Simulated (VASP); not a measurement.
Input:

```xyz
5
Lattice="4.0130 0.0000 0.0000 0.0000 4.0130 0.0000 0.0000 0.0000 4.1103" Properties=species:S:1:pos:R:3 pbc="T T T"
K      2.0065     2.0065     2.0549
Nb     0.0000     0.0000     0.0613
O      2.0065     0.0000     4.0040
O      0.0000     2.0065     4.0040
O      0.0000     0.0000     1.9386
```

Level of theory: TPSS meta-GGA, VASP's PBE PAW potentials (set 64) (plane waves; VASP 6.6.1). Settings: 520 eV cut-off, 5×5×5 Γ-centred mesh, Gaussian smearing of 0.050 eV, potentials K_sv Nb_sv O.

**Question.** Estimate the energy per atom (σ→0), pressure, largest force.

**Answer.** 
The energy per atom (σ→0) is -12.118 eV/atom and the pressure comes out as -1.39 GPa. The largest force is 0.182 eV/Å.

Only differences to runs with the same potentials and settings are physical.

The structure comes from a computed database's KNbO3 entry (P4mm); how it stands against other phases isn't given here. The cell was not relaxed at this level. The run is one of a series of settings (GGA removed, LMIXTAU = .TRUE., METAGGA = TPSS against the base run), some of them coarse on purpose.
